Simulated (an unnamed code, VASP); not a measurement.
# SiSe2 in two plane-wave programs

Wanted: the spread between two codes on one cell, functional and k mesh. The cell is taken from a series of runs on this material, whose earlier steps may have relaxed, scaled, displaced or heated it; both programs get it as it stands.

Method: plane waves, with VASP 6.6.1 beside it; PBE, in the unnamed code.

**1. The starting structure**

The cell holds 3 atoms: 1 Si and 2 Se. Cell: a = 3.436 Å, b = 3.488 Å, c = 30.460 Å, α = 90.0°, β = 90.0°, γ = 119.5°. Vacuum lies along c.

As a file:

```cif
data_structure
_symmetry_space_group_name_H-M 'P 1'
_symmetry_Int_Tables_number 1
_cell_length_a 3.4359
_cell_length_b 3.4876
_cell_length_c 30.4600
_cell_angle_alpha 90.000
_cell_angle_beta 90.000
_cell_angle_gamma 119.511
_cell_volume 317.65
loop_
_atom_site_label
_atom_site_type_symbol
_atom_site_fract_x
_atom_site_fract_y
_atom_site_fract_z
_atom_site_occupancy
Si1 Si 0.33343 0.66685 0.32830 1
Se2 Se 0.66662 0.33324 0.38049 1
Se3 Se 0.66662 0.33324 0.27611 1
```

**2. VASP: zone-centre phonons, PBE**

Second derivatives magnify differences that forces hide, and they need a tight electronic threshold.

Lines of VASP's logs that name or quote its potential files are left out.

The input, INCAR:

```
SYSTEM = SiSe2
PREC = Accurate
ENCUT = 500
EDIFF = 1E-08
NELM = 120
ISMEAR = 1
SIGMA = 0.2
LREAL = .FALSE.
ALGO = Normal
GGA = PE
NBANDS = 14
LORBIT = 11
LWAVE = .FALSE.
LCHARG = .FALSE.
ISIF = 2
IBRION = 8
LASPH = .TRUE.
GGA_COMPAT = .FALSE.
NELMDL = -8
KPAR = 2
```

The input, POSCAR:

```
SiSe2
1.0
    3.4359137026      0.0000000000      0.0000000000
   -1.7179568513      3.0351003227      0.0000000000
    0.0000000000      0.0000000000     30.4600000000
Si Se
1 2
Direct
    0.3334272477      0.6668544954      0.3282994091
    0.6666197095      0.3332394190      0.3804937178
    0.6666197095      0.3332394190      0.2761051004
```

The input, KPOINTS:

```
Automatic mesh
0
Gamma
15 15 1
0 0 0
```

The projector-augmented-wave data sets are Si and Se (PBE family, release 64).

Launch:

```
$ mpirun -np 2 vasp_std
```

Numbers of over 12 decimals in the logs are rounded to 6 here.

What it wrote:

```text
[banner, memory and clock lines left out]
running    2 mpi-ranks, on    1 nodes
 distrk:  each k-point on    1 cores,    2 groups
 distr:  one band on    1 cores,    1 groups

 POSCAR found type information on POSCAR SiSe
 POSCAR found :  2 types and       3 ions
 LDA part: xc-table for (Slater+PW92), standard interpolation
 POSCAR, INCAR and KPOINTS ok, starting setup
 FFT: planning ... GRIDC
 FFT: planning ... GRID_SOFT
 FFT: planning ... GRID
 WAVECAR not read
 entering main loop
       N       E                     dE             d eps       ncg     rms          rms(c)
DAV:   1     0.119848145526E+03    0.11985E+03   -0.44632E+03  1792   0.745E+02
DAV:   2     0.164074308849E+01   -0.11821E+03   -0.11039E+03  3076   0.133E+02
DAV:   3    -0.119889223424E+02   -0.13630E+02   -0.13327E+02  2422   0.587E+01
DAV:   4    -0.123511994425E+02   -0.36228E+00   -0.35991E+00  2382   0.114E+01
DAV:   5    -0.123578902885E+02   -0.66908E-02   -0.66868E-02  2344   0.157E+00
DAV:   6    -0.123581100775E+02   -0.21979E-03   -0.21979E-03  2444   0.301E-01
DAV:   7    -0.123581180812E+02   -0.80037E-05   -0.80035E-05  2504   0.508E-02
DAV:   8    -0.123581184155E+02   -0.33430E-06   -0.33433E-06  2632   0.992E-03    0.540E+00
DAV:   9    -0.122206143672E+02    0.13750E+00   -0.14575E-01  2158   0.213E+00    0.319E+00
DAV:  10    -0.121928464269E+02    0.27768E-01   -0.11902E-01  2302   0.195E+00    0.401E-01
DAV:  11    -0.121926574551E+02    0.18897E-03   -0.98096E-03  2260   0.600E-01    0.289E-01
DAV:  12    -0.121926161846E+02    0.41271E-04   -0.75531E-04  2560   0.178E-01    0.109E-01
DAV:  13    -0.121926535176E+02   -0.37333E-04   -0.18035E-04  2466   0.824E-02    0.361E-02
DAV:  14    -0.121926898715E+02   -0.36354E-04   -0.58148E-05  2308   0.449E-02    0.158E-02
[...]
DAV:  21    -0.121928444548E+02   -0.22509E-05   -0.32131E-08  2248   0.557E-04    0.282E-04
DAV:  22    -0.121928463781E+02   -0.19233E-05   -0.24906E-08  2188   0.519E-04    0.131E-04
DAV:  23    -0.121928467829E+02   -0.40481E-06   -0.81086E-09  2094   0.269E-04    0.129E-04
DAV:  24    -0.121928472756E+02   -0.49269E-06   -0.23555E-09  1872   0.200E-04    0.937E-05
DAV:  25    -0.121928474622E+02   -0.18658E-06    0.23302E-11  1754   0.107E-04    0.797E-05
DAV:  26    -0.121928475844E+02   -0.12223E-06    0.32219E-10  1724   0.829E-05    0.192E-05
DAV:  27    -0.121928476029E+02   -0.18473E-07    0.10233E-09  1766   0.390E-05    0.709E-06
DAV:  28    -0.121928476097E+02   -0.67939E-08    0.11537E-09  1586   0.203E-05
   1 F= -.12192848E+02 E0= -.12192317E+02  d E =-.159150E-02
 Linear response reoptimize wavefunctions to high precision
DAV:   1    -0.121928476130E+02   -0.33060E-08    0.11728E-09  1562   0.127E-05
DAV:   2    -0.121928476130E+02    0.27285E-11    0.11852E-09  1766   0.536E-06
DAV:   3    -0.121928476130E+02   -0.35016E-10    0.11832E-09  1508   0.230E-06
 Linear response DOF=           6
 Linear response progress:
  Degree of freedom:   1/  6
       N       E                     dE             d eps       ncg     rms          rms(c)
RMM:   1    -0.159734216781E-01   -0.15973E-01    0.53399E-03  7457   0.797E-01
RMM:   2    -0.143353231794E-01    0.16381E-02   -0.10238E-03  5103   0.192E-01    0.685E-02
RMM:   3    -0.143017606741E-01    0.33563E-04   -0.37580E-05  5137   0.377E-02    0.404E-02
RMM:   4    -0.142796156160E-01    0.22145E-04   -0.19881E-05  5079   0.301E-02    0.429E-03
RMM:   5    -0.142613455657E-01    0.18270E-04   -0.78605E-07  5470   0.562E-03    0.170E-03
RMM:   6    -0.142521591402E-01    0.91864E-05   -0.14517E-07  5512   0.208E-03    0.546E-04
RMM:   7    -0.142528337001E-01   -0.67456E-06   -0.19285E-08  5430   0.725E-04    0.100E-04
RMM:   8    -0.142527366423E-01    0.97058E-07   -0.11316E-09  5718   0.143E-04    0.316E-05
RMM:   9    -0.142528632266E-01   -0.12658E-06   -0.13246E-09  5572   0.660E-05    0.622E-06
RMM:  10    -0.142528364836E-01    0.26743E-07   -0.82116E-10  5775   0.164E-05    0.352E-06
RMM:  11    -0.142528377293E-01   -0.12457E-08   -0.10897E-09  5578   0.124E-05    0.698E-07
 first order change of Fermi-energy   0.31656E-04
 force on displaced ion       1 direction 1 :  -3.546  -0.001   0.000
 Linear response progress:
  Degree of freedom:   2/  6
       N       E                     dE             d eps       ncg     rms          rms(c)
RMM:   1    -0.162419661646E-01   -0.16242E-01    0.43404E-03  4221   0.799E-01
RMM:   2    -0.144961314292E-01    0.17458E-02   -0.10562E-03  2920   0.195E-01    0.687E-02
RMM:   3    -0.144638604624E-01    0.32271E-04   -0.38794E-05  2893   0.380E-02    0.405E-02
RMM:   4    -0.144419623482E-01    0.21898E-04   -0.19835E-05  2912   0.302E-02    0.438E-03
RMM:   5    -0.144231255446E-01    0.18837E-04   -0.85453E-07  3112   0.564E-03    0.172E-03
RMM:   6    -0.144136678201E-01    0.94577E-05   -0.15732E-07  3142   0.209E-03    0.554E-04
RMM:   7    -0.144142515076E-01   -0.58369E-06   -0.20908E-08  3126   0.720E-04    0.115E-04
RMM:   8    -0.144142261700E-01    0.25338E-07   -0.16994E-09  3255   0.152E-04    0.332E-05
RMM:   9    -0.144143560359E-01   -0.12987E-06   -0.15134E-10  3183   0.689E-05    0.837E-06
RMM:  10    -0.144143280457E-01    0.27990E-07   -0.66245E-10  3248   0.188E-05    0.502E-06
RMM:  11    -0.144143242485E-01    0.37972E-08   -0.14543E-09  3181   0.220E-05    0.280E-06
 first order change of Fermi-energy  -0.22640E-01
 force on displaced ion       1 direction 2 :   0.000  -3.110   0.000
 Linear response progress:
  Degree of freedom:   3/  6
       N       E                     dE             d eps       ncg     rms          rms(c)
RMM:   1    -0.339081462401E-01   -0.33908E-01    0.72069E-02  4627   0.103E+00
RMM:   2    -0.323328214420E-01    0.15753E-02   -0.21111E-03  2964   0.306E-01    0.119E-01
RMM:   3    -0.319037964934E-01    0.42902E-03   -0.47618E-04  3241   0.819E-02    0.792E-02
RMM:   4    -0.317111265422E-01    0.19267E-03   -0.10099E-04  3020   0.478E-02    0.430E-02
RMM:   5    -0.316168165642E-01    0.94310E-04   -0.53088E-05  3165   0.394E-02    0.899E-03
RMM:   6    -0.316354252003E-01   -0.18609E-04   -0.19701E-06  3173   0.815E-03    0.404E-03
RMM:   7    -0.316527741550E-01   -0.17349E-04   -0.22707E-07  3154   0.411E-03    0.561E-04
RMM:   8    -0.316526378285E-01    0.13633E-06    0.60821E-08  3257   0.107E-03    0.327E-04
RMM:   9    -0.316522930824E-01    0.34475E-06   -0.24773E-08  3293   0.744E-04    0.986E-05
RMM:  10    -0.316525407231E-01   -0.24764E-06   -0.17655E-08  3242   0.313E-04    0.653E-05
RMM:  11    -0.316525144138E-01    0.26309E-07   -0.73428E-08  3390   0.355E-04    0.392E-05
RMM:  12    -0.316524064905E-01    0.10792E-06   -0.35877E-08  3419   0.120E-04    0.135E-05
RMM:  13    -0.316524530777E-01   -0.46587E-07    0.35405E-08  3427   0.690E-05    0.169E-05
RMM:  14    -0.316524260141E-01    0.27064E-07    0.51523E-08  3392   0.364E-05    0.124E-05
RMM:  15    -0.316524326242E-01   -0.66101E-08    0.10054E-08  3433   0.209E-05    0.389E-06
 first order change of Fermi-energy  -0.73578E-05
 force on displaced ion       1 direction 3 :  -0.000  -0.001 -11.085
 Linear response progress:
  Degree of freedom:   4/  6
       N       E                     dE             d eps       ncg     rms          rms(c)
RMM:   1    -0.736321062824E-01   -0.73632E-01    0.50825E-02  7415   0.157E+00
RMM:   2    -0.737807062862E-01   -0.14860E-03   -0.24555E-03  5060   0.294E-01    0.986E-02
RMM:   3    -0.740455074273E-01   -0.26480E-03   -0.12049E-04  5220   0.624E-02    0.547E-02
RMM:   4    -0.744875091513E-01   -0.44200E-03   -0.65251E-05  5212   0.451E-02    0.713E-03
RMM:   5    -0.744704873496E-01    0.17022E-04   -0.28665E-06  5510   0.962E-03    0.241E-03
RMM:   6    -0.744706620312E-01   -0.17468E-06   -0.86808E-08  5681   0.191E-03    0.111E-03
RMM:   7    -0.744787942602E-01   -0.81322E-05   -0.30039E-08  5308   0.941E-04    0.230E-04
RMM:   8    -0.744804460050E-01   -0.16517E-05   -0.48858E-09  5747   0.299E-04    0.653E-05
RMM:   9    -0.744805605334E-01   -0.11453E-06   -0.40083E-09  5723   0.898E-05    0.298E-05
RMM:  10    -0.744804872734E-01    0.73260E-07   -0.89043E-09  5621   0.649E-05    0.943E-06
RMM:  11    -0.744805885308E-01   -0.10126E-06   -0.15111E-08  5970   0.200E-05    0.412E-06
RMM:  12    -0.744806078461E-01   -0.19315E-07    0.27793E-09  5391   0.152E-05    0.478E-07
RMM:  13    -0.744806069179E-01    0.92816E-09   -0.11427E-09  4482   0.867E-06    0.243E-07
 first order change of Fermi-energy  -0.82502E-04
 force on displaced ion       2 direction 1 :   0.886   0.001   0.001
 Linear response progress:
  Degree of freedom:   5/  6
       N       E                     dE             d eps       ncg     rms          rms(c)
RMM:   1    -0.742961688394E-01   -0.74296E-01    0.51025E-02  4195   0.157E+00
RMM:   2    -0.743753101656E-01   -0.79141E-04   -0.24845E-03  2869   0.297E-01    0.100E-01
RMM:   3    -0.746378310562E-01   -0.26252E-03   -0.12308E-04  2948   0.632E-02    0.553E-02
RMM:   4    -0.750784881313E-01   -0.44066E-03   -0.67419E-05  2981   0.456E-02    0.761E-03
RMM:   5    -0.750731639567E-01    0.53242E-05   -0.24294E-06  3196   0.861E-03    0.429E-03
RMM:   6    -0.750640201019E-01    0.91439E-05   -0.52070E-07  3099   0.384E-03    0.135E-03
RMM:   7    -0.750716786198E-01   -0.76585E-05   -0.24865E-08  3266   0.111E-03    0.351E-04
RMM:   8    -0.750753323436E-01   -0.36537E-05   -0.91035E-09  3025   0.439E-04    0.850E-05
RMM:   9    -0.750757217737E-01   -0.38943E-06   -0.48610E-09  3263   0.173E-04    0.349E-05
RMM:  10    -0.750756513999E-01    0.70374E-07   -0.73077E-09  3308   0.619E-05    0.852E-06
RMM:  11    -0.750757557816E-01   -0.10438E-06   -0.13582E-08  3339   0.271E-05    0.479E-06
RMM:  12    -0.750757614246E-01   -0.56431E-08    0.21210E-08  3348   0.247E-05    0.253E-06
 first order change of Fermi-energy   0.11402E-01
 force on displaced ion       2 direction 2 :  -0.000   1.123   0.097
 Linear response progress:
  Degree of freedom:   6/  6
       N       E                     dE             d eps       ncg     rms          rms(c)
RMM:   1    -0.124836671846E+00   -0.12484E+00    0.60403E-02  3981   0.158E+00
RMM:   2    -0.122648172023E+00    0.21885E-02   -0.31920E-03  2917   0.332E-01    0.110E-01
RMM:   3    -0.122449323934E+00    0.19885E-03   -0.23509E-04  3202   0.779E-02    0.600E-02
RMM:   4    -0.122386282179E+00    0.63042E-04   -0.72124E-05  3074   0.387E-02    0.345E-02
RMM:   5    -0.122392207587E+00   -0.59254E-05   -0.20944E-05  3222   0.244E-02    0.746E-03
RMM:   6    -0.122412075919E+00   -0.19868E-04   -0.71274E-07  3220   0.468E-03    0.226E-03
RMM:   7    -0.122418268574E+00   -0.61927E-05   -0.22531E-07  3228   0.229E-03    0.701E-04
RMM:   8    -0.122419004091E+00   -0.73552E-06   -0.63712E-08  3209   0.945E-04    0.367E-04
RMM:   9    -0.122422328639E+00   -0.33245E-05   -0.10912E-07  3281   0.102E-03    0.202E-04
RMM:  10    -0.122426015971E+00   -0.36873E-05   -0.12878E-07  3321   0.860E-04    0.922E-05
RMM:  11    -0.122426553869E+00   -0.53790E-06   -0.62306E-08  3439   0.378E-04    0.560E-05
RMM:  12    -0.122426614149E+00   -0.60281E-07   -0.12638E-07  3491   0.282E-04    0.272E-05
RMM:  13    -0.122426750877E+00   -0.13673E-06   -0.18926E-07  3465   0.149E-04    0.140E-05
RMM:  14    -0.122426820257E+00   -0.69380E-07   -0.92331E-08  3525   0.102E-04    0.819E-06
RMM:  15    -0.122426833946E+00   -0.13689E-07   -0.95077E-08  3520   0.701E-05    0.414E-06
RMM:  16    -0.122426861737E+00   -0.27792E-07   -0.68636E-08  3458   0.349E-05    0.333E-06
RMM:  17    -0.122426874029E+00   -0.12292E-07   -0.15141E-08  3322   0.269E-05    0.138E-06
RMM:  18    -0.122426880024E+00   -0.59948E-08   -0.17300E-08  3081   0.177E-05    0.850E-07
 first order change of Fermi-energy   0.18904E+00
 force on displaced ion       2 direction 3 :  -0.000   0.091  -9.856
 Linear response finished
```

Hardware: 2 MPI ranks of Intel Xeon 6975P-C (Granite Rapids), shared host.

Parts of OUTCAR (step 2):

```text
ion  position               nearest neighbor table
   1  0.333  0.667  0.328-   3 2.55   3 2.55   2 2.55   2 2.55   3 2.57   2 2.57
   2  0.667  0.333  0.380-   1 2.55   1 2.55   1 2.57
   3  0.667  0.333  0.276-   1 2.55   1 2.55   1 2.57

  LATTYP: Found a base centered orthorhombic cell.
 ALAT       =     3.4359137026
 B/A-ratio  =     1.7666918237
 C/A-ratio  =     8.8651819098

 Subroutine GETGRP returns: Found  4 space group operations
 (whereof  2 operations were pure point group operations)

The static configuration has the point symmetry C_1h.
 The point group associated with its full space group is C_2v.

 Found     64 irreducible k-points:

   k-points           NKPTS =     64   k-points in BZ     NKDIM =     64   number of bands    NBANDS=     14

   dimension x,y,z NGX =    28 NGY =   28 NGZ =  224
   dimension x,y,z NGXF=    56 NGYF=   56 NGZF=  448

   ENCUT  =  500.0 eV  36.75 Ry    6.06 a.u.   6.26  6.36 55.54*2*pi/ulx,y,z

   NELECT =      16.0000    total number of electrons

 k-points in reciprocal lattice and weights: Automatic mesh
   0.00000000  0.00000000  0.00000000       0.004
   0.06666667 -0.00000000  0.00000000       0.018
   0.13333333 -0.00000000  0.00000000       0.018
   0.20000000  0.00000000  0.00000000       0.018
   0.26666667 -0.00000000  0.00000000       0.018
   0.33333333  0.00000000  0.00000000       0.018
   0.40000000  0.00000000  0.00000000       0.018
   0.46666667  0.00000000  0.00000000       0.018
   0.00000000  0.06666667  0.00000000       0.009
[...]
0.00000000  0.46666667  0.00000000       0.009
   0.06666667  0.46666667  0.00000000       0.009

 average (electrostatic) potential at core
       1 -93.9656       2 -61.5596       3 -61.5596

  Total       -0.2882489     -1.0385393      0.0577827      0.0000000      0.0000000      0.0000000
  in kB       -1.4538952     -5.2382751      0.2914494      0.0000000      0.0000000      0.0000000
  external PRESSURE =      -2.1335737 kB  Pullay stress =       0.0000000 kB

  energy-cutoff  :      500.00
  volume of cell :      317.65
      direct lattice vectors                 reciprocal lattice vectors
     3.435913703  0.000000000  0.000000000     0.291043398  0.164739200  0.000000000
    -1.717956851  3.035100323  0.000000000     0.000000000  0.329478401  0.000000000
     0.000000000  0.000000000 30.460000000     0.000000000  0.000000000  0.032829941

 POSITION                                       TOTAL-FORCE (eV/Angst)
 -----------------------------------------------------------------------------------
      0.00000      2.02397     10.00000         0.000000      0.000143      0.000000
      1.71796      1.01142     11.58984         0.000000     -0.000071      0.019651
      1.71796      1.01142      8.41016         0.000000     -0.000071     -0.019651
 -----------------------------------------------------------------------------------
    total drift:                               -0.000000      0.000169     -0.000003

 Eigenvectors and eigenvalues of the dynamical matrix
 ----------------------------------------------------

   1 f  =   10.658760 THz    66.970964 2PiTHz  355.537962 cm-1    44.081069 meV
             X         Y         Z           dx          dy          dz
      0.000000  2.023970 10.000000    -0.000000    0.000000    0.921442
      1.717957  1.011415 11.589839     0.000000    0.002049   -0.274715
      1.717957  1.011415  8.410161     0.000000   -0.002049   -0.274715

   2 f  =    6.631074 THz    41.664269 2PiTHz  221.188830 cm-1    27.423907 meV
             X         Y         Z           dx          dy          dz
      0.000000  2.023970 10.000000    -0.000000   -0.084839    0.000000
      1.717957  1.011415 11.589839     0.000000    0.025444   -0.704098
      1.717957  1.011415  8.410161     0.000000    0.025444    0.704098

   3 f  =    6.029914 THz    37.887070 2PiTHz  201.136297 cm-1    24.937711 meV
             X         Y         Z           dx          dy          dz
      0.000000  2.023970 10.000000    -0.921299    0.000000    0.000000
      1.717957  1.011415 11.589839     0.274962   -0.000000    0.000000
      1.717957  1.011415  8.410161     0.274962   -0.000000   -0.000000

   4 f  =    5.636515 THz    35.415269 2PiTHz  188.013909 cm-1    23.310743 meV
             X         Y         Z           dx          dy          dz
      0.000000  2.023970 10.000000    -0.000000   -0.917523   -0.000000
      1.717957  1.011415 11.589839     0.000000    0.273549    0.065163
      1.717957  1.011415  8.410161    -0.000000    0.273549   -0.065163

   5 f/i=    0.000561 THz     0.003526 2PiTHz    0.018719 cm-1     0.002321 meV
             X         Y         Z           dx          dy          dz
      0.000000  2.023970 10.000000    -0.000000   -0.000000    0.388506
      1.717957  1.011415 11.589839    -0.000000    0.000114    0.651561
      1.717957  1.011415  8.410161    -0.000000   -0.000114    0.651561

   6 f/i=    0.001315 THz     0.008264 2PiTHz    0.043874 cm-1     0.005440 meV
             X         Y         Z           dx          dy          dz
      0.000000  2.023970 10.000000     0.000000   -0.388527   -0.000000
      1.717957  1.011415 11.589839     0.000000   -0.651555   -0.000138
      1.717957  1.011415  8.410161     0.000000   -0.651555    0.000138

   7 f/i=    0.001829 THz     0.011491 2PiTHz    0.061002 cm-1     0.007563 meV
             X         Y         Z           dx          dy          dz
      0.000000  2.023970 10.000000     0.388854    0.000000    0.000000
      1.717957  1.011415 11.589839     0.651457    0.000000    0.000000
      1.717957  1.011415  8.410161     0.651457    0.000000    0.000000

   8 f/i=    3.313665 THz    20.820372 2PiTHz  110.531969 cm-1    13.704211 meV
             X         Y         Z           dx          dy          dz
      0.000000  2.023970 10.000000     0.000000   -0.000000   -0.000000
      1.717957  1.011415 11.589839     0.707107    0.000000   -0.000000
      1.717957  1.011415  8.410161    -0.707107   -0.000000   -0.000000

   9 f/i=    3.429531 THz    21.548376 2PiTHz  114.396826 cm-1    14.183392 meV
             X         Y         Z           dx          dy          dz
      0.000000  2.023970 10.000000     0.000000    0.000000   -0.002733
      1.717957  1.011415 11.589839    -0.000000    0.707104    0.000691
      1.717957  1.011415  8.410161     0.000000   -0.707104    0.000691

 ELASTIC MODULI CONTR FROM IONIC RELAXATION (kBar)
 Direction    XX          YY          ZZ          XY          YZ          ZX
 --------------------------------------------------------------------------------
 XX          -2.7874     -2.8454    -30.5528     -0.0000      0.0000     -0.0000
 YY          -2.8454     -2.9134    -30.7098     -0.0000      0.0000     -0.0000
 ZZ         -30.5528    -30.7098   -361.1092     -0.0000      0.0000     -0.0000
 XY          -0.0000     -0.0000     -0.0000     -0.1576     -0.0000      0.0000
 YZ           0.0000      0.0000      0.0000     -0.0000     -0.0060      0.0000
 ZX          -0.0000     -0.0000     -0.0000      0.0000      0.0000      0.0000
 --------------------------------------------------------------------------------
```

Energies printed during the response cycles are not total energies of the cell.

(Part 1 of 2 ends here.)

[Lines on the potential files, build, host, timing and source positions are cut from VASP's logs without a mark.]

[Logs are printed without paths, hosts, clocks, repeated set-up lines and the standing remarks that a program may print on its own settings, such as how far it seeks lower states.]

[Hosts, paths, dates, database ids (printed as entryN), source tags and the programs' standing remarks are cut or masked in the printed files.]

[VASP runs that did not converge can be left out without a line of their own.]
